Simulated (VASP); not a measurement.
VASP runs on Tl$_{2}$Au (space group I4/mcm) share one base input (LDA (Ceperley-Alder, Perdew-Zunger), plane waves, VASP's LDA PAW potentials (set 64)) and change the settings named in each case.

**POSCAR**
```
Tl2Au
7.260
 -0.5000000000   0.5000000000   0.3856749311
  0.5000000000  -0.5000000000   0.3856749311
  0.5000000000   0.5000000000  -0.3856749311
Au Tl
2 4
Cart
  0.0000000000   0.0000000000   0.1928374656
 -0.0000000000   0.0000000000   0.5785123967
  0.1600000000   0.6600000000   0.0000000000
  0.3400000000   0.1600000000   0.0000000000
  0.3400000000  -0.1600000000   0.3856749311
  0.1600000000   0.3400000000   0.3856749311
```

**INCAR**
```
! general
SYSTEM =Tl2Au
PREC   =Accurate
ENCUT  =300
LREAL  =.FALSE.   ! projection in real space or not
LASPH  =.TRUE.

! electronic loop
EDIFF  =1E-6   ! SCF stop (eV)
NELM   =100
ALGO   =Normal   ! blocked Davidson
LMAXMIX=6   ! l cut-off of mixed one-centre charges

! smearing
ISMEAR =0
SIGMA  =0.2   ! width (eV)

! ions
ISIF   =2   ! forces and stress, cell fixed

! output
LWAVE  =.FALSE.
LCHARG =.FALSE.
```

KPOINTS:
```
Automatic mesh
0
Gamma
5 5 5
0 0 0
```

POTCAR, in this order: Au Tl_d (LDA.64 set). Program: vasp_std.

| change | E(σ→0) (eV/atom) | pressure (GPa) | largest force (eV/Å) | −TS (eV) |
|---|---|---|---|---|
| base run | -3.4538 | -3.14 | 0.186 | -0.0579 |
| GGA = PS, POTCAR Au Tl_d (PBE.64 set) | -3.0867 | [?] | [?] | -0.0579 |
| GGA_COMPAT = .FALSE., LNONCOLLINEAR = .TRUE., LSORBIT = .TRUE., MAGMOM = 0.0 0.0 0.0 0.0 0.0 0.0 0.0 0.0 0.0 0.0 0.0 0.0 0.0 0.0 0.0 0.0 0.0 0.0, program vasp_ncl | -3.7329 | -3.94 | 0.175 | -0.0595 |
| KPOINTS 6×6×6 Γ-centred mesh | -3.4571 | [?] | 0.201 | -0.0303 |

### Question
What belongs in the gaps?

### Answer

- GGA = PS, POTCAR Au Tl_d (PBE.64 set), pressure (GPa): -0.93
- GGA = PS, POTCAR Au Tl_d (PBE.64 set), largest force (eV/Å): 0.222
- KPOINTS 6×6×6 Γ-centred mesh, pressure (GPa): -3.19

Energies of different potentials or functionals have different zeros.  Unless said otherwise, spin-orbit coupling is left out, though it shifts the bands of the heavy elements here. At 300 eV the pressure can carry a Pulay error. The 5×5×5 mesh is not converged for the force and −TS: going to 6×6×6 moves both by more than spin-orbit coupling does, so their small changes between rows mean little.

Left out are runs that ran out of time, are held back, or changed the cell or the kind of run, fixed moments of cells without a moment, rows past the twelfth, gaps on odd meshes, pressures of charged cells and columns that move by less than the noise.

The structure comes from a measured Tl2Au entry of the Crystallography Open Database, whose conditions weren't checked. The cell was not relaxed at this level, forces remain on its atoms.
